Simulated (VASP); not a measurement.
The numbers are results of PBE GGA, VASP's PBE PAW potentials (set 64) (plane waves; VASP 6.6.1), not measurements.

VASP input:

KPOINTS:
```
kpoints
0
Gamma
10 10 10
```

### POSCAR
```
HgSe
1
   -0.0000000000     3.1346522987     3.1346522987
    3.1346522987    -0.0000000000     3.1346522987
    3.1346522987     3.1346522987    -0.0000000000
Hg Se
1 1
Direct
  1.0000000000   0.0000000000   0.0000000000
  0.2500000000   0.2500000000   0.2500000000
```

### INCAR
```
SYSTEM = HgSe
PREC = Accurate
ENCUT = 480
EDIFF = 1E-7
NELM = 100
ALGO = Normal
LREAL = .FALSE.
LASPH = .TRUE.
ISMEAR = 1
SIGMA = 0.1
GGA = PE
LMAXMIX = 6
LWAVE = .FALSE.
LCHARG = .FALSE.
ISIF = 3
IBRION = 2
NSW = 40
EDIFFG = -0.01
PSTRESS = 300
```

POTCAR, in this order: Hg Se (PBE.64 set). Program: vasp_std.

The run wrote:

File OSZICAR:
```
...
DAV:   7    -0.293351894152E+01    0.19394E-05   -0.47593E-06  1442   0.368E-02    0.234E-02
DAV:   8    -0.293352182497E+01   -0.28834E-05   -0.76069E-06  1350   0.326E-02    0.505E-03
DAV:   9    -0.293352190936E+01   -0.84393E-07   -0.32099E-07  1372   0.510E-03
   5 F= 0.54551529E+01 E0= 0.54551408E+01  d E =-.199057E+01
       N       E                     dE             d eps       ncg     rms          rms(c)
DAV:   1    -0.299644424177E+01   -0.62922E-01   -0.13844E-01  1302   0.519E+00    0.599E-01
DAV:   2    -0.299026179073E+01    0.61825E-02   -0.13927E-02  1297   0.210E+00    0.287E-01
DAV:   3    -0.298957718111E+01    0.68461E-03   -0.18004E-03  1292   0.517E-01    0.265E-01
DAV:   4    -0.298948337974E+01    0.93801E-04   -0.24107E-04  1317   0.171E-01    0.202E-02
DAV:   5    -0.298947186553E+01    0.11514E-04   -0.61290E-05  1362   0.139E-01    0.182E-02
DAV:   6    -0.298947152501E+01    0.34052E-06   -0.89264E-06  1297   0.353E-02    0.450E-03
DAV:   7    -0.298947156097E+01   -0.35966E-07   -0.16509E-07  1034   0.356E-03
   6 F= 0.54557020E+01 E0= 0.54556868E+01  d E =-.199002E+01
       N       E                     dE             d eps       ncg     rms          rms(c)
DAV:   1    -0.298680734665E+01    0.26642E-02   -0.31314E-04  1277   0.244E-01    0.286E-02
DAV:   2    -0.298679255344E+01    0.14793E-04   -0.32832E-05  1287   0.102E-01    0.135E-02
DAV:   3    -0.298679122340E+01    0.13300E-05   -0.42892E-06  1297   0.248E-02    0.125E-02
DAV:   4    -0.298679154063E+01   -0.31723E-06   -0.57471E-07  1287   0.849E-03    0.944E-04
DAV:   5    -0.298679156289E+01   -0.22262E-07   -0.14518E-07   691   0.694E-03
   7 F= 0.54556261E+01 E0= 0.54556111E+01  d E =-.758739E-04
       N       E                     dE             d eps       ncg     rms          rms(c)
DAV:   1    -0.297887224790E+01    0.79193E-02   -0.29572E-03  1302   0.758E-01    0.861E-02
DAV:   2    -0.297873894101E+01    0.13331E-03   -0.29951E-04  1297   0.308E-01    0.408E-02
DAV:   3    -0.297872532063E+01    0.13620E-04   -0.39007E-05  1292   0.756E-02    0.377E-02
DAV:   4    -0.297872517014E+01    0.15048E-06   -0.52812E-06  1322   0.260E-02    0.283E-03
DAV:   5    -0.297872508261E+01    0.87531E-07   -0.13946E-06  1302   0.211E-02    0.300E-03
DAV:   6    -0.297872517539E+01   -0.92774E-07   -0.19306E-07   656   0.552E-03
   8 F= 0.54554285E+01 E0= 0.54554139E+01  d E =-.273505E-03
       N       E                     dE             d eps       ncg     rms          rms(c)
DAV:   1    -0.297859814629E+01    0.12694E-03   -0.66635E-07  1227   0.115E-02    0.103E-03
DAV:   2    -0.297859812259E+01    0.23703E-07   -0.49940E-08   611   0.398E-03
   9 F= 0.54554258E+01 E0= 0.54554112E+01  d E =-.271576E-05
       N       E                     dE             d eps       ncg     rms          rms(c)
DAV:   1    -0.297821725758E+01    0.38089E-03   -0.61715E-06  1322   0.348E-02    0.379E-03
DAV:   2    -0.297821693160E+01    0.32598E-06   -0.66375E-07  1217   0.145E-02    0.221E-03
DAV:   3    -0.297821694032E+01   -0.87266E-08   -0.86352E-08   611   0.360E-03
  10 F= 0.54554176E+01 E0= 0.54554031E+01  d E =-.108312E-04
       N       E                     dE             d eps       ncg     rms          rms(c)
DAV:   1    -0.297745568360E+01    0.76125E-03   -0.26391E-05  1292   0.725E-02    0.832E-03
DAV:   2    -0.297745439555E+01    0.12881E-05   -0.27489E-06  1307   0.298E-02    0.381E-03
DAV:   3    -0.297745433839E+01    0.57154E-07   -0.35826E-07  1017   0.733E-03
  11 F= 0.54554017E+01 E0= 0.54553872E+01  d E =-.267887E-04
       N       E                     dE             d eps       ncg     rms          rms(c)
DAV:   1    -0.297593348091E+01    0.15209E-02   -0.10559E-04  1302   0.145E-01    0.165E-02
DAV:   2    -0.297592845556E+01    0.50253E-05   -0.10999E-05  1312   0.594E-02    0.781E-03
DAV:   3    -0.297592808382E+01    0.37174E-06   -0.14433E-06  1277   0.146E-02    0.728E-03
DAV:   4    -0.297592832036E+01   -0.23654E-06   -0.19274E-07   782   0.515E-03    0.538E-04
DAV:   5    -0.297592833744E+01   -0.17078E-07   -0.60921E-08   611   0.427E-03
  12 F= 0.54553707E+01 E0= 0.54553563E+01  d E =-.577628E-04
       N       E                     dE             d eps       ncg     rms          rms(c)
DAV:   1    -0.297289232127E+01    0.30360E-02   -0.42092E-04  1302   0.286E-01    0.325E-02
DAV:   2    -0.297287323201E+01    0.19089E-04   -0.42463E-05  1292   0.116E-01    0.154E-02
DAV:   3    -0.297287147184E+01    0.17602E-05   -0.55415E-06  1297   0.285E-02    0.142E-02
DAV:   4    -0.297287180625E+01   -0.33441E-06   -0.74978E-07  1332   0.977E-03    0.107E-03
DAV:   5    -0.297287182638E+01   -0.20126E-07   -0.19626E-07   955   0.794E-03
  13 F= 0.54553139E+01 E0= 0.54552996E+01  d E =-.114627E-03
       N       E                     dE             d eps       ncg     rms          rms(c)
DAV:   1    -0.296682517620E+01    0.60466E-02   -0.16841E-03  1302   0.572E-01    0.649E-02
DAV:   2    -0.296674926607E+01    0.75910E-04   -0.17006E-04  1297   0.233E-01    0.308E-02
DAV:   3    -0.296674165658E+01    0.76095E-05   -0.22166E-05  1297   0.570E-02    0.285E-02
DAV:   4    -0.296674185388E+01   -0.19729E-06   -0.30105E-06  1322   0.196E-02    0.214E-03
DAV:   5    -0.296674182949E+01    0.24388E-07   -0.79278E-07  1247   0.159E-02
  14 F= 0.54552194E+01 E0= 0.54552055E+01  d E =-.209081E-03
       N       E                     dE             d eps       ncg     rms          rms(c)
DAV:   1    -0.295475013270E+01    0.11992E-01   -0.67396E-03  1302   0.114E+00    0.130E-01
DAV:   2    -0.295444708986E+01    0.30304E-03   -0.68118E-04  1297   0.466E-01    0.617E-02
DAV:   3    -0.295441552219E+01    0.31568E-04   -0.88833E-05  1292   0.114E-01    0.570E-02
DAV:   4    -0.295441403571E+01    0.14865E-05   -0.12103E-05  1322   0.394E-02    0.428E-03
DAV:   5    -0.295441372650E+01    0.30921E-06   -0.31921E-06  1362   0.319E-02    0.456E-03
DAV:   6    -0.295441387309E+01   -0.14659E-06   -0.45662E-07  1262   0.831E-03    0.992E-04
DAV:   7    -0.295441387914E+01   -0.60418E-08   -0.58856E-09   611   0.623E-04
  15 F= 0.54551076E+01 E0= 0.54550944E+01  d E =-.320837E-03
       N       E                     dE             d eps       ncg     rms          rms(c)
DAV:   1    -0.293083865449E+01    0.23575E-01   -0.26899E-02  1302   0.229E+00    0.259E-01
DAV:   2    -0.292962385786E+01    0.12148E-02   -0.27433E-03  1297   0.935E-01    0.123E-01
DAV:   3    -0.292949548910E+01    0.12837E-03   -0.35660E-04  1292   0.228E-01    0.114E-01
DAV:   4    -0.292948494131E+01    0.10548E-04   -0.48715E-05  1322   0.795E-02    0.854E-03
DAV:   5    -0.292948325870E+01    0.16826E-05   -0.12821E-05  1367   0.641E-02    0.926E-03
DAV:   6    -0.292948357672E+01   -0.31802E-06   -0.18259E-06  1302   0.165E-02    0.198E-03
DAV:   7    -0.292948359065E+01   -0.13924E-07   -0.21966E-08   631   0.119E-03
  16 F= 0.54551953E+01 E0= 0.54551834E+01  d E =-.233202E-03
       N       E                     dE             d eps       ncg     rms          rms(c)
DAV:   1    -0.294856281941E+01   -0.19079E-01   -0.14458E-02  1302   0.168E+00    0.192E-01
DAV:   2    -0.294791302873E+01    0.64979E-03   -0.14683E-03  1297   0.683E-01    0.919E-02
DAV:   3    -0.294784048274E+01    0.72546E-04   -0.19033E-04  1287   0.168E-01    0.848E-02
DAV:   4    -0.294782861930E+01    0.11863E-04   -0.25774E-05  1317   0.568E-02    0.635E-03
DAV:   5    -0.294782719746E+01    0.14218E-05   -0.66767E-06  1357   0.461E-02    0.632E-03
DAV:   6    -0.294782702726E+01    0.17020E-06   -0.96412E-07  1307   0.119E-02    0.146E-03
DAV:   7    -0.294782702443E+01    0.28290E-08   -0.14588E-08   611   0.101E-03
  17 F= 0.54550903E+01 E0= 0.54550775E+01  d E =-.338143E-03
```

### OUTCAR
```
------------------------ aborting loop because EDIFF is reached ----------------------------------------
  FORCE on cell =-STRESS in cart. coord.  units (eV):
  Direction    XX          YY          ZZ          XY          YZ          ZX
  --------------------------------------------------------------------------------------
  Total        8.3994853      8.3994853      8.3994853     -0.0000000     -0.0000000     -0.0000000
  in kB      299.8774686    299.8774686    299.8774686     -0.0000000     -0.0000000     -0.0000000
  external PRESSURE =      -0.1225314 kB  Pullay stress =     300.0000000 kB
  volume of cell :       44.88
      direct lattice vectors                 reciprocal lattice vectors
    -0.000000000  2.820524056  2.820524056    -0.177272021  0.177272021  0.177272021
     2.820524056 -0.000000000  2.820524056     0.177272021 -0.177272021  0.177272021
     2.820524056  2.820524056 -0.000000000     0.177272021  0.177272021 -0.177272021
  FREE ENERGIE OF THE ION-ELECTRON SYSTEM (eV)
  ---------------------------------------------------
  free  energy   TOTEN  =        -2.9478270244 eV

  energy  without entropy=       -2.9478656186  energy(sigma->0) =       -2.94783989
  enthalpy is  TOTEN    =         5.4550903351 eV   P V=        8.4029173596

 reached required accuracy - stopping structural energy minimisation
```
(Selected blocks of OUTCAR.)

### CONTCAR
```
HgSe
   1.00000000000000
    -0.0000000000000000    2.8205240559960698    2.8205240559960689
     2.8205240559960698   -0.0000000000000000    2.8205240559960689
     2.8205240559960698    2.8205240559960698   -0.0000000000000000
  Hg              Se
     1     1
Direct
     0.0000000000000000    0.0000000000000000    0.0000000000000000
     0.2500000000000000    0.2500000000000000    0.2500000000000000
```

Energy and stress use the plane-wave basis of the starting cell.

The compound is HgSe in the zinc blende structure. This run relaxes it under an external pressure of 30 GPa. Symmetry was kept, so distortions that lower it aren't found.
